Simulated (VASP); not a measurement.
Level of theory: PBE GGA, VASP's PBE PAW potentials (set 64) (plane waves; VASP 6.6.1).

A VASP calculation is set up with these files.

INCAR:
```
# general
SYSTEM  =  Al
PREC    =  Accurate
ENCUT   =  400   # plane-wave cut-off (eV)
LREAL   =  .False.   # projection in real space or not
LASPH   =  .True.   # aspherical one-centre terms
NBANDS  =  2

# electronic loop
EDIFF   =  1E-6
NELM    =  100   # most electronic steps
ALGO    =  Normal

# smearing
ISMEAR  =  1   # Methfessel-Paxton
SIGMA   =  0.1

# functional
GGA     =  PE

# ions
ISIF    =  2

# output
LWAVE   =  .False.
LCHARG  =  .False.
```

POSCAR:
```
Al
4.1071880
  0.0000000000   0.4894239075   0.5000000000
  0.4982567148   0.0000000000   0.5000000000
  0.4982567148   0.4894239075   0.0000000000
Al
1
Cartesian
  0.0000000000   0.0000000000   0.0000000000
```

KPOINTS:
```
Automatic mesh
0
Gamma
14 14 14
0 0 0
```

POTCAR, in this order: Al (PBE.64 set). Program: vasp_std.

Output

File OSZICAR:
```
       N       E                     dE             d eps       ncg     rms          rms(c)
DAV:   1     0.150785418755E+01    0.15079E+01   -0.65893E+02  2014   0.609E+02
DAV:   2    -0.357114770081E+01   -0.50790E+01   -0.41971E+01  2250   0.738E+01
DAV:   3    -0.374703920221E+01   -0.17589E+00   -0.14914E+00  2224   0.137E+01
DAV:   4    -0.375109180423E+01   -0.40526E-02   -0.36794E-02  2088   0.164E+00
DAV:   5    -0.375122760990E+01   -0.13581E-03   -0.13582E-03  2106   0.194E-01    0.128E+00
DAV:   6    -0.373796125290E+01    0.13266E-01   -0.18734E-03  1904   0.811E-01    0.745E-01
DAV:   7    -0.372824190878E+01    0.97193E-02   -0.56688E-03  1844   0.129E+00    0.141E-01
DAV:   8    -0.372824265437E+01   -0.74558E-06   -0.73936E-05  2112   0.163E-01    0.874E-03
DAV:   9    -0.372824137461E+01    0.12798E-05   -0.30363E-06  1294   0.229E-02    0.106E-03
DAV:  10    -0.372824075442E+01    0.62019E-06   -0.14804E-07   990   0.640E-03
   1 F= -.37282408E+01 E0= -.37282190E+01  d E =-.653681E-04
```

### OUTCAR
```
------------------------ aborting loop because EDIFF is reached ----------------------------------------
  FORCE on cell =-STRESS in cart. coord.  units (eV):
  Direction    XX          YY          ZZ          XY          YZ          ZX
  --------------------------------------------------------------------------------------
  Total       -0.3249380     -0.1588300     -0.2919661      0.0000000      0.0000000      0.0000000
  in kB      -30.8133589    -15.0615964    -27.6866800      0.0000000      0.0000000      0.0000000
  external PRESSURE =     -24.5205451 kB  Pullay stress =       0.0000000 kB
  volume of cell :       16.90
      direct lattice vectors                 reciprocal lattice vectors
     0.000000000  2.010156000  2.053594000    -0.244327450  0.248736914  0.243475585
     2.046434000  0.000000000  2.053594000     0.244327450 -0.248736914  0.243475585
     2.046434000  2.010156000  0.000000000     0.244327450  0.248736914 -0.243475585
 POSITION                                       TOTAL-FORCE (eV/Angst)
 -----------------------------------------------------------------------------------
      0.00000      0.00000      0.00000         0.000000     -0.000000      0.000000
 -----------------------------------------------------------------------------------
    total drift:                                0.000000      0.000000     -0.000000
  FREE ENERGIE OF THE ION-ELECTRON SYSTEM (eV)
  ---------------------------------------------------
  free  energy   TOTEN  =        -3.7282407544 eV

  energy  without entropy=       -3.7281753863  energy(sigma->0) =       -3.72821897
```
(Selected blocks of OUTCAR.)

The crystal is fcc Al with its cell strained to face-centred orthorhombic (Fmmm). The cell was not relaxed at this level. The run is one of a series of settings (NBANDS = 2 against the base run), some of them coarse on purpose. VASP warned that the highest band is occupied, so more bands are needed.
